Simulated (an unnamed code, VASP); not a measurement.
# BiSb: VASP beside the unnamed code, part 2 of 2

Aim: how closely do two programs agree when they are given the same cell, functional and k mesh? The cell is generated by rule, not measured, and may not be a known phase. The cell is taken from a series of runs on this material, whose earlier steps may have relaxed, scaled, displaced or heated it; both programs get it as it stands.

VASP 6.6.1 and the unnamed code.

So far: Starting point; VASP: zone-centre phonons, PBEsol.

## (2) VASP: zone-centre phonons, PBEsol (continued)

Level of this step: PBEsol; plane waves and PAW (Sb, Bi_d); invented cell (VASP).

Numbers of over 12 decimals in the logs are rounded to 6 here.

Parts of OUTCAR (step 2):

```text
ion  position               nearest neighbor table
   1  0.875  0.750  0.750-   8 3.14   8 3.14   6 3.15   6 3.15   7 3.15   7 3.15
   2  0.125  0.250  0.250-   6 3.14   6 3.14   8 3.15   8 3.15   5 3.15   5 3.15
   3  0.375  0.750  0.750-   5 3.14   5 3.14   7 3.15   7 3.15   6 3.15   6 3.15
   4  0.625  0.250  0.250-   7 3.14   7 3.14   5 3.15   5 3.15   8 3.15   8 3.15
   5  0.375  0.750  0.250-   3 3.14   3 3.14   4 3.15   4 3.15   2 3.15   2 3.15
   6  0.125  0.250  0.750-   2 3.14   2 3.14   1 3.15   1 3.15   3 3.15   3 3.15
   7  0.625  0.250  0.750-   4 3.14   4 3.14   3 3.15   3 3.15   1 3.15   1 3.15
   8  0.875  0.750  0.250-   1 3.14   1 3.14   2 3.15   2 3.15   4 3.15   4 3.15

  LATTYP: Found a simple orthorhombic cell.
 ALAT       =     4.4568410883
 B/A-ratio  =     1.4079185802
 C/A-ratio  =     2.0000053392

 Subroutine GETGRP returns: Found  8 space group operations
 (whereof  2 operations were pure point group operations)

The static configuration has the point symmetry S_2 .
 The point group associated with its full space group is D_2h.

 Found     60 irreducible k-points:

   k-points           NKPTS =     60   k-points in BZ     NKDIM =     60   number of bands    NBANDS=     49

   dimension x,y,z NGX =    70 NGY =   36 NGZ =   48
   dimension x,y,z NGXF=   140 NGYF=   72 NGZF=   96

   ENCUT  =  500.0 eV  36.75 Ry    6.06 a.u.  16.25  8.13 11.44*2*pi/ulx,y,z

   NELECT =      80.0000    total number of electrons

 k-points in reciprocal lattice and weights: Automatic mesh
   0.00000000  0.00000000  0.00000000       0.005
   0.25000000  0.00000000  0.00000000       0.010
   0.50000000  0.00000000  0.00000000       0.005
   0.00000000  0.12500000  0.00000000       0.010
   0.25000000  0.12500000  0.00000000       0.021
   0.50000000  0.12500000  0.00000000       0.010
   0.00000000  0.25000000  0.00000000       0.010
   0.25000000  0.25000000  0.00000000       0.021
   0.50000000  0.25000000  0.00000000       0.010
[...]
0.25000000  0.50000000  0.50000000       0.010
   0.50000000  0.50000000  0.50000000       0.005

 average (electrostatic) potential at core
       1 -85.3358       2 -85.3358       3 -85.3358       4 -85.3358       5-103.7413
       6-103.7413       7-103.7413       8-103.7413

[...]
1.11434      1.11421      4.70602         0.000111      0.000000      0.000085
      5.57119      1.11421      4.70628         0.000111     -0.000000     -0.000085
      7.79937      3.34263      1.56885        -0.000111     -0.000000     -0.000085
 -----------------------------------------------------------------------------------
    total drift:                                0.000000     -0.000000      0.000000

 Eigenvectors and eigenvalues of the dynamical matrix
 ----------------------------------------------------

   1 f  =    3.410383 THz    21.428069 2PiTHz  113.758136 cm-1    14.104205 meV
             X         Y         Z           dx          dy          dz
      7.799681  3.342631  4.705995     0.499781   -0.000000   -0.000828
      1.114025  1.114210  1.568874    -0.499781    0.000000    0.000828
      3.342828  3.342631  4.706309    -0.499781   -0.000000   -0.000828
      5.570878  1.114210  1.568561     0.499781    0.000000    0.000828
      3.342514  3.342631  1.568589    -0.014789    0.000000   -0.000107
      1.114339  1.114210  4.706024    -0.014789    0.000000    0.000107
      5.571192  1.114210  4.706280     0.014789    0.000000    0.000107
      7.799367  3.342631  1.568846     0.014789   -0.000000   -0.000107

   2 f  =    3.408796 THz    21.418096 2PiTHz  113.705188 cm-1    14.097640 meV
             X         Y         Z           dx          dy          dz
      7.799681  3.342631  4.705995     0.499846   -0.000000    0.000450
      1.114025  1.114210  1.568874     0.499846   -0.000000    0.000450
      3.342828  3.342631  4.706309    -0.499846   -0.000000    0.000450
      5.570878  1.114210  1.568561    -0.499846    0.000000    0.000450
      3.342514  3.342631  1.568589    -0.012396    0.000000    0.000278
      1.114339  1.114210  4.706024     0.012396   -0.000000    0.000278
      5.571192  1.114210  4.706280    -0.012396   -0.000000    0.000278
      7.799367  3.342631  1.568846     0.012396   -0.000000    0.000278

   3 f  =    2.949349 THz    18.531309 2PiTHz   98.379708 cm-1    12.197524 meV
             X         Y         Z           dx          dy          dz
      7.799681  3.342631  4.705995    -0.000000    0.499846   -0.000000
      1.114025  1.114210  1.568874     0.000000    0.499846   -0.000000
      3.342828  3.342631  4.706309    -0.000000   -0.499846   -0.000000
      5.570878  1.114210  1.568561     0.000000   -0.499846    0.000000
      3.342514  3.342631  1.568589    -0.000000    0.012394   -0.000000
      1.114339  1.114210  4.706024    -0.000000   -0.012394    0.000000
      5.571192  1.114210  4.706280     0.000000    0.012394   -0.000000
      7.799367  3.342631  1.568846    -0.000000   -0.012394    0.000000

   4 f  =    2.940608 THz    18.476385 2PiTHz   98.088124 cm-1    12.161372 meV
             X         Y         Z           dx          dy          dz
      7.799681  3.342631  4.705995     0.000000   -0.499532   -0.000000
      1.114025  1.114210  1.568874    -0.000000    0.499532   -0.000000
      3.342828  3.342631  4.706309    -0.000000    0.499532   -0.000000
      5.570878  1.114210  1.568561     0.000000   -0.499532    0.000000
      3.342514  3.342631  1.568589    -0.000000   -0.021624   -0.000000
      1.114339  1.114210  4.706024     0.000000   -0.021624    0.000000
      5.571192  1.114210  4.706280    -0.000000    0.021624   -0.000000
      7.799367  3.342631  1.568846     0.000000    0.021624   -0.000000

   5 f  =    2.614136 THz    16.425101 2PiTHz   87.198191 cm-1    10.811193 meV
             X         Y         Z           dx          dy          dz
      7.799681  3.342631  4.705995     0.014782   -0.000000   -0.004190
      1.114025  1.114210  1.568874    -0.014782    0.000000    0.004190
      3.342828  3.342631  4.706309    -0.014782   -0.000000   -0.004190
      5.570878  1.114210  1.568561     0.014782    0.000000    0.004190
      3.342514  3.342631  1.568589     0.499762   -0.000000    0.001238
      1.114339  1.114210  4.706024     0.499762    0.000000   -0.001238
      5.571192  1.114210  4.706280    -0.499762    0.000000   -0.001238
      7.799367  3.342631  1.568846    -0.499762   -0.000000    0.001238

   6 f  =    2.613260 THz    16.419598 2PiTHz   87.168979 cm-1    10.807571 meV
             X         Y         Z           dx          dy          dz
      7.799681  3.342631  4.705995    -0.012395    0.000000   -0.000730
      1.114025  1.114210  1.568874    -0.012395   -0.000000   -0.000730
      3.342828  3.342631  4.706309     0.012395    0.000000   -0.000730
      5.570878  1.114210  1.568561     0.012395   -0.000000   -0.000730
      3.342514  3.342631  1.568589    -0.499845    0.000000   -0.000696
      1.114339  1.114210  4.706024     0.499845   -0.000000   -0.000696
      5.571192  1.114210  4.706280    -0.499845    0.000000   -0.000696
      7.799367  3.342631  1.568846     0.499845   -0.000000   -0.000696

   7 f  =    2.488118 THz    15.633304 2PiTHz   82.994672 cm-1    10.290023 meV
             X         Y         Z           dx          dy          dz
      7.799681  3.342631  4.705995     0.000767    0.000000    0.422717
      1.114025  1.114210  1.568874    -0.000767    0.000000   -0.422717
      3.342828  3.342631  4.706309    -0.000767    0.000000    0.422717
      5.570878  1.114210  1.568561     0.000767    0.000000   -0.422717
      3.342514  3.342631  1.568589     0.004183    0.000000   -0.267007
      1.114339  1.114210  4.706024     0.004183    0.000000    0.267007
      5.571192  1.114210  4.706280    -0.004183    0.000000    0.267007
      7.799367  3.342631  1.568846    -0.004183    0.000000   -0.267007

   8 f  =    2.449357 THz    15.389767 2PiTHz   81.701770 cm-1    10.129724 meV
             X         Y         Z           dx          dy          dz
      7.799681  3.342631  4.705995     0.000000    0.437611    0.000000
      1.114025  1.114210  1.568874    -0.000000   -0.437611   -0.000000
      3.342828  3.342631  4.706309     0.000000    0.437611   -0.000000
      5.570878  1.114210  1.568561    -0.000000   -0.437611    0.000000
      3.342514  3.342631  1.568589     0.000000    0.241860   -0.000000
      1.114339  1.114210  4.706024    -0.000000   -0.241860    0.000000
      5.571192  1.114210  4.706280    -0.000000   -0.241860   -0.000000
      7.799367  3.342631  1.568846     0.000000    0.241860    0.000000

   9 f  =    2.420920 THz    15.211088 2PiTHz   80.753193 cm-1    10.012115 meV
             X         Y         Z           dx          dy          dz
      7.799681  3.342631  4.705995    -0.438444    0.000000    0.002393
      1.114025  1.114210  1.568874     0.438444   -0.000000   -0.002393
      3.342828  3.342631  4.706309    -0.438444    0.000000   -0.002393
      5.570878  1.114210  1.568561     0.438444   -0.000000    0.002393
      3.342514  3.342631  1.568589    -0.240334    0.000000    0.001122
      1.114339  1.114210  4.706024     0.240334   -0.000000    0.001122
      5.571192  1.114210  4.706280     0.240334   -0.000000   -0.001122
      7.799367  3.342631  1.568846    -0.240334    0.000000   -0.001122

  10 f  =    2.051647 THz    12.890877 2PiTHz   68.435573 cm-1     8.484926 meV
             X         Y         Z           dx          dy          dz
      7.799681  3.342631  4.705995     0.000000   -0.012394   -0.000000
      1.114025  1.114210  1.568874    -0.000000   -0.012394   -0.000000
      3.342828  3.342631  4.706309     0.000000    0.012394   -0.000000
      5.570878  1.114210  1.568561    -0.000000    0.012394    0.000000
      3.342514  3.342631  1.568589     0.000000    0.499846   -0.000000
      1.114339  1.114210  4.706024    -0.000000   -0.499846   -0.000000
      5.571192  1.114210  4.706280    -0.000000    0.499846    0.000000
      7.799367  3.342631  1.568846     0.000000   -0.499846    0.000000

  11 f  =    2.043771 THz    12.841393 2PiTHz   68.172866 cm-1     8.452354 meV
             X         Y         Z           dx          dy          dz
      7.799681  3.342631  4.705995    -0.000000    0.021624    0.000000
      1.114025  1.114210  1.568874     0.000000   -0.021624   -0.000000
      3.342828  3.342631  4.706309     0.000000   -0.021624    0.000000
      5.570878  1.114210  1.568561     0.000000    0.021624    0.000000
    [... 145 further lines ...]
      5.571192  1.114210  4.706280     0.000000    0.303857   -0.000000
      7.799367  3.342631  1.568846     0.000000    0.303857    0.000000

 ELASTIC MODULI CONTR FROM IONIC RELAXATION (kBar)
 Direction    XX          YY          ZZ          XY          YZ          ZX
 --------------------------------------------------------------------------------
 XX          -0.4016     -0.3018      0.8379     -0.0000      0.0000      0.0000
 YY          -0.3018     -0.2955      0.7050     -0.0000     -0.0000      0.0000
 ZZ           0.8379      0.7050     -1.8588      0.0000      0.0000     -0.0000
 XY          -0.0000     -0.0000      0.0000     -3.8880     -0.0000      0.0000
 YZ           0.0000     -0.0000      0.0000     -0.0000     -0.0032      0.0000
 ZX           0.0000      0.0000     -0.0000      0.0000      0.0000     -0.0016
 --------------------------------------------------------------------------------
```

## (3) the unnamed code: zone-centre phonons, PBEsol

The unnamed code runs on its default PAW (the set named soft_2) files.

The same cell, functional, mesh and smearing now go to the unnamed code, which takes its cutoff from its data sets.

The input, input.yaml:

```yaml
crystal:
  lattice:
    - [8.9137059724, 0.0, 0.0]
    - [0.0, 4.4568410883, 0.0]
    - [0.0, 0.0, 6.2748693771]
  atoms:
    - { symbol: Sb, position: [0.8750210836, 0.75, 0.7499750518] }
    - { symbol: Sb, position: [0.1249789164, 0.25, 0.2500249482] }
    - { symbol: Sb, position: [0.3750210836, 0.75, 0.7500249482] }
    - { symbol: Sb, position: [0.6249789164, 0.25, 0.2499750518] }
    - { symbol: Bi, position: [0.3749858955, 0.75, 0.2499795687] }
    - { symbol: Bi, position: [0.1250141045, 0.25, 0.7499795687] }
    - { symbol: Bi, position: [0.6250141045, 0.25, 0.7500204313] }
    - { symbol: Bi, position: [0.8749858955, 0.75, 0.2500204313] }
kpoints:
  mp_grid: { grid: [4, 8, 6] }
hamiltonian:
  xc: pbesol
scf:
  occupations: { method: methfessel_paxton, width: 0.15 }
output:
  eigenvalues: true
phonons:
  method: dfpt
```

On the command line:

```bash
dft run input.yaml --threads 4 --pin off --max-ram 7168MiB --backend cpu --events-out ev --progress --plain --runs-dir out
```

The program printed:

```text
zone centre: on kpoints.mp_grid the ground state, and the responses unless they are solved on pairs of k-points, stand on 70 of the mesh's 192 k-points, reduced under 2 symmetry operations, with k and −k counted as one. Each operation leaves every solved displacement unchanged or reverses it
Engine: dft, aarch64-unknown-linux-gnu
Pseudopotentials: kind: paw
Pseudopotential: Sb, paw, valence charge 15, recommended cutoff 420 eV (normal), Sb.paw
Pseudopotential: Bi, paw, valence charge 15, recommended cutoff 420 eV (normal), Bi.paw
Functional definition: PBEsol
  exchange = pbesol_x
  correlation = pbesol_c
Crystal: 8 atoms, lattice volume = 249.282 Å³
Basis set: ecut = 420 eV, 4899 PW (Γ), exchange–correlation on 120×60×96 points (8 copies of the dense FFT grid, shifted against one another)
Bands: 72, of which v1, the nominal top of the filled ones, is band 60 counted from 1 (59 counted from 0)
Symmetry: 8 space group operations
k-points: 70 of 192 (irreducible under 2 space group operations, time reversal used)
Non-local potential: Sb, projectors of the file, l = 0: 2, l = 1: 2, l = 2: 2, l = 3: 2
Non-local potential: Bi, projectors of the file, l = 0: 2, l = 1: 2, l = 2: 2, l = 3: 2
PAW form: soft (Blöchl's): semilocal exchange-correlation on the pseudo side does not see the compensation charge
PAW frozen core: Sb, regenerated for the run's functional, and the local potential with it (the file was generated under x = pbe(κ = 0.804, μ = 0.219515), c = pbe(β = 0.066725))
PAW frozen core: Bi, regenerated for the run's functional, and the local potential with it (the file was generated under x = pbe(κ = 0.804, μ = 0.219515), c = pbe(β = 0.066725))
PAW one-centre angular grid: Sb, 590 points (default); XC on 64 Gauss nodes
PAW one-centre angular grid: Bi, 590 points (default); XC on 64 Gauss nodes
Initial density: superposition of atomic densities (neutral atoms: chi_scale 0, normalization atom), corrected by the library's trained network
Initial wavefunctions: pseudopotential atomic-orbital guess
Functional: x = pbesol(κ = 0.804, μ = 0.123457), c = pbesol(β = 0.046)
SCF iter   1: F=—  HF=-74600.130653 eV  |F-HF|=—  |Δ(HF+E_count)|=         —  Δρ=1.98e-3  dr2=1.15e-2  ethr=1.77e-3  ⟨swp⟩=6.6  Hψ=19408  notcnv=0
preconditioner: auto → Kerker (q_TF=auto, 2.415 Å⁻¹)  [metal: Δε(μ)=0.037 eV  Ē_g=8.151 eV  σ=0.150 eV  W_gap=0.20  n_scr=56 (ndim 8)  ℏωp=14.9 eV  f_vac=0.001  D(μ)=3.68/eV (n_scr^D=16)]
SCF iter   2: F=—  HF=-74600.122160 eV  |F-HF|=—  |Δ(HF+E_count)|=   8.49e-3  S|Δr|=    0.00e0  Δρ=1.41e-3  dr2=4.91e-3  ethr=9.59e-6  ⟨swp⟩=2.5  Hψ=9395  notcnv=0
SCF iter   3: F=—  HF=-74600.121210 eV  |F-HF|=—  |Δ(HF+E_count)|=   9.50e-4  S|Δr|=    0.00e0  Δρ=7.72e-4  dr2=8.27e-4  ethr=4.09e-6  ⟨swp⟩=2.0  Hψ=8956  notcnv=0
SCF iter   4: F=—  HF=-74600.120688 eV  |F-HF|=—  |Δ(HF+E_count)|=   5.22e-4  S|Δr|=    0.00e0  Δρ=2.99e-4  dr2=2.12e-4  ethr=6.89e-7  ⟨swp⟩=2.0  Hψ=8946  notcnv=0
SCF iter   5: F=—  HF=-74600.120669 eV  |F-HF|=—  |Δ(HF+E_count)|=   1.96e-5  S|Δr|=    0.00e0  Δρ=1.70e-4  dr2=5.87e-5  ethr=1.76e-7  ⟨swp⟩=2.0  Hψ=8952  notcnv=0
SCF iter   6: F=—  HF=-74600.120586 eV  |F-HF|=—  |Δ(HF+E_count)|=   8.26e-5  S|Δr|=    0.00e0  Δρ=5.40e-5  dr2=5.98e-6  ethr=4.89e-8  ⟨swp⟩=2.0  Hψ=8951  notcnv=0
SCF iter   7: F=—  HF=-74600.120530 eV  |F-HF|=—  |Δ(HF+E_count)|=   5.60e-5  S|Δr|=    0.00e0  Δρ=1.70e-5  dr2=4.53e-7  ethr=4.98e-9  ⟨swp⟩=2.0  Hψ=8950  notcnv=0
SCF iter   8: F=—  HF=-74600.120530 eV  |F-HF|=—  |Δ(HF+E_count)|=   1.88e-7  S|Δr|=    0.00e0  Δρ=1.23e-6  dr2=2.49e-9  ethr=3.78e-10  ⟨swp⟩=2.0  Hψ=8960  notcnv=0
SCF iter   9: F=—  HF=-74600.120530 eV  |F-HF|=—  |Δ(HF+E_count)|=  9.02e-10  S|Δr|=    0.00e0  Δρ=5.66e-7  dr2=5.78e-10  ethr=2.07e-12  ⟨swp⟩=2.0  Hψ=8808  notcnv=0
SCF iter  10: F=-74600.120530 eV  HF=-74600.120530 eV  |F-HF|=1.46e-11  |Δ(HF+E_count)|=  4.95e-10  S|Δr|=    0.00e0  Δρ=4.07e-8  dr2=6.46e-12  ethr=1.00e-12  ⟨swp⟩=10.2  Hψ=30307  notcnv=0
SCF 1 converged in 10 iterations: F = -74600.120530 eV  dr2 = 6.46e-12
  greatest PAW one-centre occupation: 0.996 electrons in one spin orbital (limit 2), on the Sb atom at site 1 (counted from 0), in its partial waves of l = 2
DFPT response loops at Γ: preconditioner auto → Kerker (q_TF=auto, 2.415 Å⁻¹) (partly filled bands, converged f_vac=0.000); β = 1.00, the filter's whole step (`scf.mixing.beta` (0.50) is not read by the response loops under this deck's `scf.mixing.preconditioner`; to damp them name `kerker` or `kerker_dos`, under which they read `scf.mixing.beta`, and type it under 1.00, their step now; both keys bind the ground state too); Broyden in place of MSR1
SCF converged after 10 iterations
Stability not checked: this state was not tested for a lower state beside it, because cold or Methfessel-Paxton smearing, or corrected tetrahedra, fill the levels in a way that the test cannot read (fill_not_monotonic; see scf.lower_state_search)
Free energy (F): -74600.120530 eV
Harris-Foulkes:  -74600.120530 eV  (|F-HF|=1.46e-11)
Internal energy: -74600.120272 eV  (E = F + TS)
E sigma→0 (E₀):  -74600.120465 eV
Entropy (-TS):   -0.000258 eV (-0.032 meV/atom)
Fermi energy:    10.306899 eV
Step filling:    the computed levels leave a gap of 0.0000 eV = 0.0 smearing widths at the electron count; against every level under it full and every level over it empty, smearing changes F+E_penalty+E_count by +0.146 meV and its σ→0 estimate by +0.210 meV
--- Per-component energies (eV) ---
  E_band       = -1047.519572
  E_kinetic    = 2040.604865
  E_local      = -12244.568471  (includes V_loc(G=0)·N_el)
  E_nonlocal   = 3705.518336
  E_hartree    = 4770.830671
  E_xc         = -1151.981913
  E_vxc        = -964.311637  (∫ρ·V_xc dr)
  E_paw        = -60037.186342  (= ΣΔE_a)
  E_vpaw       = -3126.422033  (= ΣTr[D̂ρ^β])
  E_aug_tail   = -0.001852  (compensation charges beyond the density's cutoff)
  E_ewald      = -11685.022003
  E_core_change = 1.686437  (= ΣΔE_core)
  E_smearing   = -0.000258  (= −TS)
  E_closure    = 0.000000  (closes the sum)
  Σ components = -74600.120530   (vs F -74600.120530, Δ=0.00e0)
--- Band table (eV; the first three rows and the last of 70) ---
  k-point 0: bands = [... 56 lower, 9.1004, 9.1008, 9.2398, 9.2399, 11.1273, 11.1278, 11.6134, 11.6134, ... 8 higher]
  k-point 1: bands = [... 56 lower, 9.1986, 9.3226, 9.3387, 9.3387, 10.9228, 10.9233, 11.3345, 11.3346, ... 8 higher]
  k-point 2: bands = [... 56 lower, 9.4827, 9.6232, 9.6233, 10.3335, 10.4476, 10.4481, 10.7521, 10.7522, ... 8 higher]
  k-point 69: bands = [... 56 lower, 10.1463, 10.1463, 10.1463, 10.1463, 10.3992, 10.3992, 10.3992, 10.3992, ... 8 higher]
--- Phonons (Γ-DFPT): 6 representative perturbations + reference, on 70 of 192 k-points (Σ response iterations 18) ---
  k mesh reduced under 2 symmetry operations, with k and −k counted as one. Each operation leaves every solved displacement unchanged or reverses it
  ASR residual: 9.879e-5 → 0.000e0 eV/Å²; symmetrization residual: 1.443e-4 eV/Å²
  ASR residual per site (eV/Å²): 7.52e-5 7.52e-5 7.52e-5 7.52e-5 9.88e-5 9.88e-5 9.88e-5 9.88e-5
  Γ frequencies (cm⁻¹): -113.20 -113.20 -96.16 0.00 0.00 0.00 20.11 20.11 27.58 27.59 31.32 33.05 33.08 68.36 68.36 79.93 79.93 81.54 87.05 87.06 97.77 97.77 113.13 113.13
  non-analytic LO–TO correction: not included (Born effective charges unavailable; polar crystals: no LO–TO splitting at Γ)
```

Elapsed: 9.8 min, on 4 threads of Arm Neoverse N1, shared host.

Reading the cycles: dr2 is the Hartree energy of the density residual (eV), the measure of convergence; HF is the Harris–Foulkes estimate of the energy, which meets the free energy F at convergence.

## (4) Side by side

Known differences besides the potentials themselves: the data sets hold 120 valence electrons in the unnamed code (on its default PAW (the set named soft_2) files) and 80 in VASP; the cutoff is 420 eV in the unnamed code and 500 eV in VASP; the unnamed code makes its cores anew for this functional, VASP keeps those of its PBE data sets. Total energies have different zeros and are not compared.

Zone-centre modes by rising frequency (cm⁻¹; imaginary ones negative):

| program | modes |
| --- | --- |
| unnamed code | -113.2, -113.2, -96.2, 0.0, 0.0, 0.0, 20.1, 20.1, 27.6, 27.6, 31.3, 33.0, 33.1, 68.4, 68.4, 79.9, 79.9, 81.5, 87.0, 87.1, 97.8, 97.8, 113.1, 113.1 |
| VASP | -111.7, -111.7, -94.7, -0.6, -0.2, 0.1, 19.6, 19.7, 30.7, 30.8, 31.5, 35.2, 35.5, 68.2, 68.4, 80.8, 81.7, 83.0, 87.2, 87.2, 98.1, 98.4, 113.7, 113.8 |

The two lists differ in the order or number of single and degenerate modes, so they aren't paired one by one; the r.m.s. figure in the results sets the two lists side by side in order.

## (5) Summary of results

| Property | Result |
| --- | --- |
| r.m.s. difference of the optical zone-centre modes, each program's sorted by frequency (zone-centre phonons, PBEsol) | 1.5 cm⁻¹ |

**Reading.** The r.m.s. difference of the optical zone-centre modes, each program's sorted by frequency is 1.5 cm⁻¹ (zone-centre phonons, PBEsol). The data sets hold unlike numbers of valence electrons (120 in the unnamed code and 80 in VASP), so part of the differences may come from the potentials. Such differences can come from data sets, numerical settings and the points named under the comparisons, not from the functional's error against experiment.

[Lines on the potential files, build, host, timing and source positions are cut from VASP's logs without a mark.]

[Logs are printed without paths, hosts, clocks, repeated set-up lines and the standing remarks that a program may print on its own settings, such as how far it seeks lower states.]

[Hosts, paths, dates, database ids (printed as entryN), source tags and the programs' standing remarks are cut or masked in the printed files.]

[VASP runs that did not converge can be left out without a line of their own.]
